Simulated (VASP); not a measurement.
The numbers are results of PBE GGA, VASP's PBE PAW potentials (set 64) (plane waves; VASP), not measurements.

VASP input:

File KPOINTS:
```
Regular mesh
0
Gamma
9 9 9
0 0 0
```

### POSCAR
```
SnSe
1.0
  0.0000000000   3.0294735966   3.0294735966
  3.0294735966   0.0000000000   3.0294735966
  3.0294735966   3.0294735966   0.0000000000
Sn Se
1 1
Direct
  0.0000000000   0.0000000000   1.0000000000
  0.5000000000   0.5000000000   0.5000000000
```

**INCAR**
```
NELM = 100   # most electronic steps
GGA = PE   # PBE
PREC = Accurate
LCHARG = .TRUE.
SYSTEM = SnSe
LWAVE = .FALSE.
ALGO = Normal   # blocked Davidson
LREAL = .FALSE.   # projection in real space or not
LORBIT = 11
LASPH = .TRUE.
NEDOS = 601   # DOS grid
LMAXMIX = 4   # l cut-off of mixed one-centre charges
ISIF = 2   # forces and stress, cell fixed
ISMEAR = -5
EDIFF = 1E-7   # SCF stop (eV)
ENCUT = 400   # plane-wave cut-off (eV)
```

POTCAR, in this order: Sn_d Se (PBE.64 set). Program: vasp_std.

The resulting files:

**OUTCAR**
```
 ion  position               nearest neighbor table
   1  0.000  0.000  0.000-   2 3.03   2 3.03   2 3.03   2 3.03   2 3.03   2 3.03
   2  0.500  0.500  0.500-   1 3.03   1 3.03   1 3.03   1 3.03   1 3.03   1 3.03
  LATTYP: Found a face centered cubic cell.
 ALAT       =     6.0589471932
 Subroutine PRICEL returns:
 Original cell was already a primitive cell.
 Subroutine GETGRP returns: Found 48 space group operations
The static configuration has the point symmetry O_h .
The dynamic configuration has the point symmetry O_h .
 Subroutine INISYM returns: Found 48 space group operations
 Subroutine IBZKPT returns following result:
 Found     35 irreducible k-points:

 Following reciprocal coordinates:
            Coordinates               Weight
  0.000000  0.000000  0.000000      1.000000
  0.111111  0.000000  0.000000      8.000000
  0.222222  0.000000  0.000000      8.000000
  0.333333  0.000000  0.000000      8.000000
  0.444444  0.000000  0.000000      8.000000
  0.111111  0.111111  0.000000      6.000000
  0.222222  0.111111  0.000000     24.000000
  0.333333  0.111111  0.000000     24.000000
  0.444444  0.111111  0.000000     24.000000
 -0.444444  0.111111  0.000000     24.000000
 -0.333333  0.111111  0.000000     24.000000
 -0.222222  0.111111  0.000000     24.000000
 -0.111111  0.111111  0.000000     12.000000
  0.222222  0.222222  0.000000      6.000000
  0.333333  0.222222  0.000000     24.000000
  0.444444  0.222222  0.000000     24.000000
 -0.444444  0.222222  0.000000     24.000000
 -0.333333  0.222222  0.000000     24.000000
 -0.222222  0.222222  0.000000     12.000000
  0.333333  0.333333  0.000000      6.000000
  0.444444  0.333333  0.000000     24.000000
 -0.444444  0.333333  0.000000     24.000000
 -0.333333  0.333333  0.000000     12.000000
  0.444444  0.444444  0.000000      6.000000
 -0.444444  0.444444  0.000000     12.000000
  0.333333  0.222222  0.111111     24.000000
  0.444444  0.222222  0.111111     48.000000
 -0.444444  0.222222  0.111111     48.000000
  0.444444  0.333333  0.111111     24.000000
 -0.444444  0.333333  0.111111     48.000000
 -0.333333  0.333333  0.111111     48.000000
 -0.222222  0.333333  0.111111     24.000000
 -0.444444  0.444444  0.111111     24.000000
 -0.333333  0.444444  0.111111     24.000000
 -0.333333  0.444444  0.222222     24.000000
   k-points           NKPTS =     35   k-points in BZ     NKDIM =     35   number of bands    NBANDS=     14
   number of dos      NEDOS =    601   number of ions     NIONS =      2
   total plane-waves  NPLWV =  21952
   dimension x,y,z NGX =    28 NGY =   28 NGZ =   28
   dimension x,y,z NGXF=    56 NGYF=   56 NGZF=   56
   ions per type =               1   1
   PREC   = accura    normal or accurate (medium, high low for compatibility)
   ISTART =      0    job   : 0-new  1-cont  2-samecut
   ICHARG =      2    charge: 1-file 2-atom 10-const
   ISPIN  =      1    spin polarized calculation?
   LNONCOLLINEAR =      F non collinear calculations
   LSORBIT =      F    spin-orbit coupling
   INIWAV =      1    electr: 0-lowe 1-rand  2-diag
   ENCUT  =  400.0 eV  29.40 Ry    5.42 a.u.   6.99  6.99  6.99*2*pi/ulx,y,z
   NELM   =    100;   NELMIN=  2; NELMDL= -5     # of ELM steps
   EDIFF  = 0.1E-06   stopping-criterion for ELM
   LREAL  =      F    real-space projection
   NLSPLINE    = F    spline interpolate recip. space projectors
   LMAXMIX     =    4 max onsite mixed and CHGCAR
   VOSKOWN=      0    Vosko Wilk Nusair interpolation
   EDIFFG = 0.1E-05   stopping-criterion for IOM
   NSW    =      0    number of steps for IOM
   NBLOCK =      1;   KBLOCK =      1    inner block; outer block
   IBRION =     -1    ionic relax: 0-MD 1-quasi-New 2-CG
...
```

### OSZICAR
```
       N       E                     dE             d eps       ncg     rms          rms(c)
DAV:   1     0.117340232342E+03    0.11734E+03   -0.86943E+03   992   0.146E+03
DAV:   2     0.127045189676E+01   -0.11607E+03   -0.11421E+03  1094   0.334E+02
DAV:   3    -0.819945931379E+01   -0.94699E+01   -0.94444E+01  1220   0.937E+01
DAV:   4    -0.840768664051E+01   -0.20823E+00   -0.20819E+00  1090   0.161E+01
DAV:   5    -0.841489137071E+01   -0.72047E-02   -0.72047E-02  1374   0.269E+00    0.298E+00
DAV:   6    -0.821644089136E+01    0.19845E+00   -0.53452E-01  1338   0.483E+00    0.178E+00
DAV:   7    -0.821543961741E+01    0.10013E-02   -0.85914E-02  1104   0.151E+00    0.892E-01
DAV:   8    -0.821769145414E+01   -0.22518E-02   -0.84912E-03  1082   0.100E+00    0.961E-02
DAV:   9    -0.821762454101E+01    0.66913E-04   -0.11457E-03  1352   0.322E-01    0.589E-02
DAV:  10    -0.821770559909E+01   -0.81058E-04   -0.17641E-04  1040   0.101E-01    0.151E-02
DAV:  11    -0.821771275912E+01   -0.71600E-05   -0.26082E-05  1190   0.525E-02    0.272E-03
DAV:  12    -0.821771325104E+01   -0.49192E-06   -0.22424E-06  1196   0.168E-02    0.168E-03
DAV:  13    -0.821771309779E+01    0.15325E-06   -0.20158E-07  1052   0.372E-03    0.114E-03
DAV:  14    -0.821771310277E+01   -0.49831E-08   -0.37204E-08   598   0.232E-03
   1 F= -.82177131E+01 E0= -.82177131E+01  d E =0.000000E+00
```

### OUTCAR
```
------------------------ aborting loop because EDIFF is reached ----------------------------------------
  FORCE on cell =-STRESS in cart. coord.  units (eV):
  Direction    XX          YY          ZZ          XY          YZ          ZX
  --------------------------------------------------------------------------------------
  Total        0.0094638      0.0094638      0.0094638      0.0000000      0.0000000      0.0000000
  in kB        0.2726738      0.2726738      0.2726738      0.0000000      0.0000000      0.0000000
  external PRESSURE =       0.2726738 kB  Pullay stress =       0.0000000 kB
  volume of cell :       55.61
      direct lattice vectors                 reciprocal lattice vectors
     0.000000000  3.029473597  3.029473597    -0.165045175  0.165045175  0.165045175
     3.029473597  0.000000000  3.029473597     0.165045175 -0.165045175  0.165045175
     3.029473597  3.029473597  0.000000000     0.165045175  0.165045175 -0.165045175
 POSITION                                       TOTAL-FORCE (eV/Angst)
 -----------------------------------------------------------------------------------
      0.00000      0.00000      0.00000         0.000000      0.000000      0.000000
      3.02947      3.02947      3.02947        -0.000000     -0.000000     -0.000000
 -----------------------------------------------------------------------------------
    total drift:                               -0.000000      0.000000      0.000000
  FREE ENERGIE OF THE ION-ELECTRON SYSTEM (eV)
  ---------------------------------------------------
  free  energy   TOTEN  =        -8.2177131028 eV

  energy  without entropy=       -8.2177131028  energy(sigma->0) =       -8.21771310

 total charge

# of ion       s       p       d       tot
------------------------------------------
    1        1.395   0.649   9.986  12.030
    2        1.475   2.293   0.024   3.792
--------------------------------------------------
tot          2.871   2.941  10.009  15.822
```
(Selected blocks of OUTCAR.)

The structure was generated: SnSe was put into the rock salt type (Fm-3m), which need not be its known phase. It was relaxed first, which changed the volume by +27 %.
